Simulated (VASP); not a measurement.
# Zn2CdSeS2 (P4/mmm) in VASP: further runs

One crystal, Zn2CdSeS2, is run at these levels: PBE; tasks: relaxation of cell and atoms.

Program: VASP 6.6.1. These are calculated values, not measurements. Logs are shortened: lines on timing, memory, paths and dates and some standing lists are left out, and cuts for length are marked.

### 1 The structure

Symmetry: P4/mmm, No. 123, tetragonal system. The conventional cell has a = 4.446 Å, b = 4.446 Å, c = 5.850 Å, α = 90.00°, β = 90.00°, γ = 90.00°. Around Zn (site symmetry mmm) lie 2 Se at 2.22 Å. Cd (site symmetry 4/mmm) has 2 Se at 2.92 Å as nearest neighbours. Se (site symmetry 4/mmm) has 4 Zn at 2.22 Å as nearest neighbours. S (site symmetry 4mm) is surrounded by 1 S at 2.68 Å and 4 Zn at 2.73 Å.

The cell was built by a generator and needn't be a form met in nature.

### 2 Relaxation of cell and atoms, PBE

The input, INCAR:

```
PREC = Normal
ENCUT = 520
EDIFF = 1E-4
ISMEAR = 0
SIGMA = 0.15
LREAL = False
LASPH = True
NELM = 60
ALGO = Fast
ISIF = 3
LWAVE = False
LCHARG = False
GGA = PE
IBRION = 2
NSW = 24
EDIFFG = -0.08
```

The input, KPOINTS:

```
regular mesh
0
Gamma
  3 3 3
```

The input, POSCAR:

```
Zn2CdSeS2
1.0
    4.4459526200      0.0000000000      0.0000000000
    0.0000000000      4.4459526200      0.0000000000
    0.0000000000      0.0000000000      5.8498985300
Zn Cd Se S
2 1 1 2
Direct
    0.0000000000      0.5000000000      0.0000000000
    0.5000000000      0.0000000000      0.0000000000
    0.0000000000      0.0000000000      0.5000000000
    0.0000000000      0.0000000000      0.0000000000
    0.5000000000      0.5000000000      0.2707569900
    0.5000000000      0.5000000000      0.7292430100
```

Potentials or basis: VASP PAW PBE potentials, release 64 (Zn, Cd, Se, S).

Command:

```console
$ cat potpaw_PBE.64/Zn/POTCAR potpaw_PBE.64/Cd/POTCAR potpaw_PBE.64/Se/POTCAR potpaw_PBE.64/S/POTCAR > POTCAR
$ mpirun -np 1 vasp_std > vasp.out
```

OUTCAR:

```text
PREC = Normal
   ENCUT = 520
   EDIFF = 1E-4
   ISMEAR = 0
   LREAL = False
   LASPH = True
   NELM = 60
   ISIF = 3
   GGA = PE
   IBRION = 2
   NSW = 24
   EDIFFG = -0.08

 ion  position               nearest neighbor table
   1  0.000  0.500  0.000-   4 2.22   4 2.22   6 2.73   5 2.73   5 2.73   6 2.73
   2  0.500  0.000  0.000-   4 2.22   4 2.22   6 2.73   5 2.73   6 2.73   5 2.73
   3  0.000  0.000  0.500-   4 2.92   4 2.92
   4  0.000  0.000  0.000-   1 2.22   2 2.22   1 2.22   2 2.22   3 2.92   3 2.92
   5  0.500  0.500  0.271-   6 2.68   2 2.73   1 2.73   2 2.73   1 2.73
   6  0.500  0.500  0.729-   5 2.68   2 2.73   1 2.73   2 2.73   1 2.73

  LATTYP: Found a simple tetragonal cell.
 ALAT       =     4.4459526200
 C/A-ratio  =     1.3157806729

  Lattice vectors:

 A1 = (   4.4459526200,   0.0000000000,   0.0000000000)
 A2 = (   0.0000000000,   4.4459526200,   0.0000000000)
 A3 = (   0.0000000000,   0.0000000000,   5.8498985300)

Analysis of symmetry for initial positions (statically):
=====================================================================
 Subroutine PRICEL returns:
 Original cell was already a primitive cell.

 Routine SETGRP: Setting up the symmetry group for a
 simple tetragonal supercell.

 Subroutine GETGRP returns: Found 16 space group operations
 (whereof 16 operations were pure point group operations)
 out of a pool of 16 trial point group operations.

The static configuration has the point symmetry D_4h.

Analysis of symmetry for dynamics (positions and initial velocities):
=====================================================================
 Subroutine PRICEL returns:
 Original cell was already a primitive cell.

 Routine SETGRP: Setting up the symmetry group for a
 simple tetragonal supercell.

 Subroutine GETGRP returns: Found 16 space group operations
 (whereof 16 operations were pure point group operations)
 out of a pool of 16 trial point group operations.

The dynamic configuration has the point symmetry D_4h.

 Subroutine INISYM returns: Found 16 space group operations
 (whereof 16 operations are pure point group operations),
 and found     1 'primitive' translations

----------------------------------------------------------------------------------------

                                     Primitive cell

  volume of cell :     115.6320

  direct lattice vectors                    reciprocal lattice vectors
     4.445952620  0.000000000  0.000000000     0.224923675  0.000000000  0.000000000
     0.000000000  4.445952620  0.000000000     0.000000000  0.224923675  0.000000000
     0.000000000  0.000000000  5.849898530     0.000000000  0.000000000  0.170943136

  length of vectors
     4.445952620  4.445952620  5.849898530     0.224923675  0.224923675  0.170943136

  position of ions in fractional coordinates (direct lattice)
     0.000000000  0.500000000  0.000000000
     0.500000000  0.000000000  0.000000000
     0.000000000  0.000000000  0.500000000
     0.000000000  0.000000000  0.000000000
     0.500000000  0.500000000  0.270756990
     0.500000000  0.500000000  0.729243010

  ion indices of the primitive-cell ions
   primitive index   ion index
                 1           1
                 2           2
                 3           3
                 4           4
                 5           5
                 6           6

----------------------------------------------------------------------------------------

 KPOINTS: regular mesh

Automatic generation of k-mesh.
 Grid dimensions read from file:
 generate k-points for:    3    3    3

 Generating k-lattice:

  Cartesian coordinates                     Fractional coordinates (reciprocal lattice)
     0.074974558  0.000000000  0.000000000     0.333333333  0.000000000  0.000000000
     0.000000000  0.074974558  0.000000000     0.000000000  0.333333333  0.000000000
     0.000000000  0.000000000  0.056981045     0.000000000  0.000000000  0.333333333

  Length of vectors
     0.074974558  0.074974558  0.056981045

  Shift w.r.t. Gamma in fractional coordinates (k-lattice)
     0.000000000  0.000000000  0.000000000

 Subroutine IBZKPT returns following result:
 ===========================================

 Found      6 irreducible k-points:

 Following reciprocal coordinates:
            Coordinates               Weight
  0.000000  0.000000  0.000000      1.000000
  0.333333  0.000000  0.000000      4.000000
  0.333333  0.333333  0.000000      4.000000
  0.000000  0.000000  0.333333      2.000000
  0.333333  0.000000  0.333333      8.000000
  0.333333  0.333333  0.333333      8.000000
   k-points           NKPTS =      6   k-points in BZ     NKDIM =      6   number of bands    NBANDS=     32
   number of dos      NEDOS =    301   number of ions     NIONS =      6
   total plane-waves  NPLWV =  28224
   dimension x,y,z NGX =    28 NGY =   28 NGZ =   36
   dimension x,y,z NGXF=    56 NGYF=   56 NGZF=   72
   ions per type =               2   1   1   2
   NGX,Y,Z   is equivalent  to a cutoff of  10.47, 10.47, 10.23 a.u.
   NGXF,Y,Z  is equivalent  to a cutoff of  20.94, 20.94, 20.46 a.u.
 SYSTEM =  unknown system
   PREC   = normal    normal or accurate (medium, high low for compatibility)
   ISTART =      0    job   : 0-new  1-cont  2-samecut
   ICHARG =      2    charge: 1-file 2-atom 10-const
   ISPIN  =      1    spin polarized calculation?
   LNONCOLLINEAR =      F non collinear calculations
   LSORBIT =      F    spin-orbit coupling
   LASPH  =      T    aspherical Exc in radial PAW
   ENCUT  =  520.0 eV  38.22 Ry    6.18 a.u.   8.27  8.27 10.88*2*pi/ulx,y,z
   NELM   =     60;   NELMIN=  2; NELMDL= -5     # of ELM steps
   EDIFF  = 0.1E-03   stopping-criterion for ELM
   LREAL  =      F    real-space projection
   EDIFFG = -.8E-01   stopping-criterion for IOM
   NSW    =     24    number of steps for IOM
   IBRION =      2    ionic relax: 0-MD 1-quasi-New 2-CG
   NFREE  =      1    steps in history (QN), initial steepest desc. (CG)
   ISIF   =      3    stress and relaxation
   ISYM   =      2    0-nonsym 1-usesym 2-fastsym
   POTIM  = 0.5000    time-step for ionic-motion
   TEBEG  =    0.0;   TEEND  =   0.0 temperature during run
   PSTRESS=    0.0 pullay stress
   NELECT =      54.0000    total number of electrons
   NUPDOWN=      -1.0000    fix difference up-down
   EMIN   =  10.00;   EMAX   =-10.00  energy-range for DOS
   EFERMI =   0.00;   METHOD = LEGACY
   ISMEAR =     0;   SIGMA  =   0.15  broadening in eV -4-tet -1-fermi 0-gaus
   EFERMI_NEDOS =   21; number of points for ismear=-14 and -15
   IALGO  =     68    algorithm
   IMIX   =      4    mixing-type and parameters
     AMIX     =   0.40;   BMIX     =  1.00
     AMIX_MAG =   1.60;   BMIX_MAG =  1.00
  volume/ion in A,a.u.               =      19.27       130.05
  Fermi-wavevector in a.u.,A,eV,Ry     =   1.270126  2.400190 21.949186  1.613220
  Thomas-Fermi vector in A             =   2.403130
   LORBIT       =      0    0 simple, 1 ext, 2 COOP (PROOUT), +10 PAW based schemes
   GGA     = PE    functional components
   LHFCALC =     F    Hartree Fock is set to
   AEXX    =    0.0000 exact exchange contribution
   IVDW    =     0    specifies the selected vdW correction
   LEPSILON=     F    determine dielectric tensor
   LRPA    =     F    only Hartree local field effects (RPA)
 conjugate gradient relaxation of ions
 non-spin polarized calculation
 RMM-DIIS sequential band-by-band and
 Gauss-broadening in eV      SIGMA  =   0.15
  energy-cutoff  :      520.00
  volume of cell :      115.63
 maximum number of plane-waves:      3137
   NGX = 17   NGY = 17   NGZ = 21

--------------------------------------- Ionic step        1  -------------------------------------------

 number of electron      53.9999879 magnetization

 Free energy of the ion-electron system (eV)
  ---------------------------------------------------
  ext. energy  EPLUGINS =         0.00000000
  ---------------------------------------------------
  free energy    TOTEN  =       -13.45975249 eV

  energy without entropy =      -13.42929258  energy(sigma->0) =      -13.44452253

 E-fermi :   3.5176     XC(G=0): -10.3275

 val. band max:        3.4636795548   @ k =   0.3333   0.0000   0.3333
 cond. band min:       4.1449417792   @ k =   0.0000   0.0000   0.3333
 fundamental gap:      0.6812622244
 Fermi energy:         3.5176423070

 k-point     1 :       0.0000    0.0000    0.0000
  band No.  band energies     occupation
      1     -11.9629      2.00000
      2      -9.0836      2.00000
      3      -7.5414      2.00000
      4      -4.7720      2.00000
      5      -4.7720      2.00000
      6      -4.7643      2.00000
[... 312 lines left out ...]
  FREE ENERGIE OF THE ION-ELECTRON SYSTEM (eV)
  ---------------------------------------------------
  free  energy   TOTEN  =       -14.2697126273 eV

  energy  without entropy=      -14.2383586065  energy(sigma->0) =      -14.25403562

[... ionic steps 4 to 11 ...]

--------------------------------------- Ionic step       12  -------------------------------------------

 number of electron      54.0000050 magnetization

------------------------ aborting loop because EDIFF is reached ----------------------------------------

  FORCE on cell =-STRESS in cart. coord.  units (eV):
  Direction    XX          YY          ZZ          XY          YZ          ZX
  --------------------------------------------------------------------------------------
  -------------------------------------------------------------------------------------
  Total       -0.8257375     -0.8257375      0.1256031      0.0000000      0.0000000      0.0000000
  in kB       -9.8847854     -9.8847854      1.5035762      0.0000000      0.0000000      0.0000000
  external PRESSURE =      -6.0886649 kB  Pullay stress =       0.0000000 kB
[... 65 lines left out ...]
  energy  without entropy=      -14.3581590229  energy(sigma->0) =      -14.37511451

--------------------------------------- Ionic step       14  -------------------------------------------

 number of electron      54.0000072 magnetization

 Free energy of the ion-electron system (eV)
  ---------------------------------------------------
  ext. energy  EPLUGINS =         0.00000000
  ---------------------------------------------------
  free energy    TOTEN  =       -14.39203194 eV

  energy without entropy =      -14.35810095  energy(sigma->0) =      -14.37506644

 E-fermi :   2.8941     XC(G=0):  -9.6525

 val. band max:        2.8086944624   @ k =   0.3333   0.3333   0.3333
 cond. band min:       3.2301353215   @ k =   0.3333   0.0000   0.3333
 fundamental gap:      0.4214408591
 Fermi energy:         2.8941454968

 k-point     1 :       0.0000    0.0000    0.0000
  band No.  band energies     occupation
      1     -12.0770      2.00000
      2      -9.8499      2.00000
      3      -8.0926      2.00000
      4      -5.8992      2.00000
      5      -5.8992      2.00000
      6      -5.8584      2.00000
[... 232 lines left out ...]
  FREE ENERGIE OF THE ION-ELECTRON SYSTEM (eV)
  ---------------------------------------------------
  free  energy   TOTEN  =       -14.3920319373 eV

  energy  without entropy=      -14.3581009489  energy(sigma->0) =      -14.37506644

 reached required accuracy - stopping structural energy minimisation
```

It took 68 s on 1 thread of Intel Xeon 6975P-C (Granite Rapids), shared host; peak memory 0.19 GiB.

Results:

| Property | Result |
| --- | --- |
| Free energy | -14.3920 eV |
| Relaxed volume | 22.11 Å³/atom |
| Relaxed cell | a = 4.824 Å, b = 4.824 Å, c = 5.701 Å, α = 90.00°, β = 90.00°, γ = 90.00° |
| Space group after relaxing (to 0.05 Å) | P4/mmm (No. 123) |
| Energy gained by relaxing | 155.4 meV/atom |
| Ionic steps | 14 |
| Pressure after relaxing | 0.2 GPa |
| Largest force after relaxing | 0.053 eV/Å |
| Band gap on the k mesh | none (metal or under the smearing width) |

Forces on the atoms (eV/Å):
```
Zn   0.000  0.000  0.000
Zn   0.000  0.000  0.000
Cd   0.000  0.000  0.000
Se   0.000  0.000  0.000
S    0.000  0.000 -0.053
S    0.000  0.000  0.053
```

Step by step:
```tsv
step	energy change (eV)	largest force (eV/Å)	pressure (GPa)	volume (Å³)
1	0.0000	0.0564	11.62	115.63
2	-0.7682	0.4652	-3.02	140.30
3	-0.8100	0.4488	-0.52	134.36
4	-0.8098	0.4549	-1.56	135.51
5	-0.8104	0.4517	-1.19	134.98
6	-0.8755	0.3847	-0.63	133.05
7	-0.8897	0.2750	0.14	131.16
8	-0.8912	0.3139	0.35	131.55
9	-0.8910	0.3258	0.19	131.77
10	-0.8912	0.3084	0.28	131.67
11	-0.9029	0.2800	0.12	132.21
12	-0.9252	0.1179	-0.61	133.84
13	-0.9323	0.0445	0.57	132.65
14	-0.9323	0.0534	0.24	132.69
```

Final structure:
```
Zn Cd Se S
1.0
     4.82416    0.00000    0.00000
     0.00000    4.82416    0.00000
     0.00000    0.00000    5.70142
Zn Cd Se S
2 1 1 2
Direct
  0.00000 0.50000 0.00000
  0.50000 0.00000 0.00000
  0.00000 0.00000 0.50000
  0.00000 0.00000 0.00000
  0.50000 0.50000 0.24742
  0.50000 0.50000 0.75258
```

Levels at points of the mesh, in eV from the Fermi level:
| k point | band 24 | band 25 | band 26 | band 27 | band 28 | band 29 | band 30 | band 31 |
| --- | --- | --- | --- | --- | --- | --- | --- | --- |
| (0.00, 0.00, 0.00) | -2.24 | -1.93 | -1.64 | -0.94 | -0.94 | 1.02 | 1.96 | 3.87 |

Caveat: the k mesh is coarse (spacing up to 0.47 Å⁻¹), so the values aren't converged; the relaxation stopped at a loose force limit of 0.08 eV/Å, so its end isn't a converged minimum.

### 3 Relaxation of cell and atoms, PBE

This run uses another cell than the first one, of 19.22 Å³/atom, 0.997 times its volume.

INCAR is that of step 2.

The input, KPOINTS:

```
regular mesh
0
Gamma
  4 4 2
```

The input, POSCAR:

```
Zn2CdSeS2
1.0
    4.3208408000      0.0000000000      0.0000000000
   -2.1604204000      3.7419579000      0.0000000000
    0.0000000000      0.0000000000      7.1320131900
Zn Cd Se S
2 1 1 2
Direct
    0.3333333300      0.6666666700      0.3316380100
    0.6666666700      0.3333333300      0.6683619900
    0.0000000000      0.0000000000      0.0000000000
    0.0000000000      0.0000000000      0.5000000000
    0.3333333300      0.6666666700      0.7380549900
    0.6666666700      0.3333333300      0.2619450100
```

Potentials or basis: VASP PAW PBE potentials, release 64 (Zn, Cd, Se, S).

Command:

```console
$ cat potpaw_PBE.64/Zn/POTCAR potpaw_PBE.64/Cd/POTCAR potpaw_PBE.64/Se/POTCAR potpaw_PBE.64/S/POTCAR > POTCAR
$ mpirun -np 1 vasp_std > vasp.out
```

It took 2.3 min on 1 thread of Intel Xeon 6975P-C (Granite Rapids), shared host; peak memory 0.18 GiB.

It converged, with:

```yaml
Free_energy: -17.3208 eV
Relaxed_volume: 19.00 Å³/atom
Relaxed_cell: a = 3.780 Å, b = 3.780 Å, c = 9.211 Å, α = 90.00°, β = 90.00°, γ = 120.00°
Space_group_after_relaxing_to_0.05_Å: P-3m1 (No. 164)
Energy_gained_by_relaxing: 571.7 meV/atom
Ionic_steps: 24
Pressure_after_relaxing: -0.1 GPa
Largest_force_after_relaxing: 0.062 eV/Å
Band_gap_on_the_k_mesh: none (metal or under the smearing width)
```

Forces on the atoms (eV/Å):
```
Zn   0.000  0.000  0.062
Zn   0.000  0.000 -0.062
Cd   0.000  0.000  0.000
Se   0.000  0.000  0.000
S    0.000  0.000 -0.012
S    0.000  0.000  0.012
```

Stress tensor (GPa, compression positive):
```
-0.45  0.00  0.00
 0.00 -0.45  0.00
 0.00  0.00  0.59
```

The path:
| step | energy change (eV) | largest force (eV/Å) | pressure (GPa) | volume (Å³) |
| --- | --- | --- | --- | --- |
| 1 | 0.0000 | 1.6580 | 3.50 | 115.31 |
| 2 | -0.4044 | 1.6141 | -1.16 | 122.44 |
| 3 | -0.7303 | 1.1212 | -7.98 | 138.86 |
| 4 | -0.8615 | 1.0665 | -8.27 | 139.59 |
| 5 | -1.2201 | 0.8424 | -8.49 | 141.67 |
| 6 | -1.7216 | 0.3964 | -9.81 | 145.31 |
| 7 | -1.5898 | 0.7668 | -9.66 | 150.58 |
| 8 | -1.8540 | 0.0169 | -10.50 | 147.17 |
| 9 | -2.4721 | 0.1780 | -8.78 | 138.01 |
| 10 | -3.2004 | 0.6948 | -4.16 | 122.08 |
| 11 | 10.7632 | 2.9769 | 34.15 | 93.41 |
| 12 | -2.8704 | 0.7393 | -1.04 | 118.94 |
| 13 | -3.2621 | 0.8835 | -2.29 | 118.27 |
| 14 | -2.8984 | 1.8251 | 7.93 | 105.44 |
| 15 | -3.2690 | 0.9578 | -1.46 | 116.77 |
| 16 | -3.2686 | 0.9932 | -0.93 | 116.20 |
| 17 | -3.3157 | 0.8544 | -0.81 | 115.57 |
| 18 | -3.4062 | 0.3720 | -0.11 | 113.69 |
| 19 | -3.3235 | 0.6733 | 3.26 | 109.99 |
| 20 | -3.4202 | 0.1435 | 0.65 | 112.69 |
| 21 | -3.4202 | 0.0753 | 1.30 | 112.50 |
| 22 | -3.4203 | 0.1102 | 1.04 | 112.60 |
| 23 | -3.4302 | 0.0632 | -0.60 | 114.08 |
| 24 | -3.4300 | 0.0616 | -0.10 | 114.00 |

Final structure:
```
Zn Cd Se S
1.0
     3.78019    0.00000    0.00000
    -1.89010    3.27374    0.00000
     0.00000    0.00000    9.21149
Zn Cd Se S
2 1 1 2
Direct
  0.33333 0.66667 0.32562
  0.66667 0.33333 0.67438
  0.00000 0.00000 0.00000
  0.00000 0.00000 0.50000
  0.33333 0.66667 0.82042
  0.66667 0.33333 0.17958
```

Levels at points of the mesh, in eV from the Fermi level:
| k point | band 23 | band 24 | band 25 | band 26 | band 27 | band 28 | band 29 | band 30 | band 31 | band 32 |
| --- | --- | --- | --- | --- | --- | --- | --- | --- | --- | --- |
| (0.00, 0.00, 0.00) | -0.70 | -0.66 | -0.66 | -0.01 | -0.01 | 0.80 | 3.20 | 3.74 | 5.93 | 5.93 |
| (0.50, 0.00, 0.00) | -2.42 | -1.76 | -1.32 | -1.31 | -0.62 | -0.50 | 2.99 | 3.25 | 4.93 | 5.08 |
| (0.00, 0.00, 0.50) | -0.99 | -0.68 | -0.68 | 0.01 | 0.01 | 2.44 | 2.56 | 3.46 | 5.26 | 5.26 |
| (0.50, 0.00, 0.50) | -2.85 | -2.17 | -2.02 | -0.21 | -0.18 | 0.86 | 1.08 | 3.33 | 5.37 | 5.38 |

Caveat: the k mesh is coarse (spacing up to 0.44 Å⁻¹), so the values aren't converged; the relaxation stopped at a loose force limit of 0.08 eV/Å, so its end isn't a converged minimum.
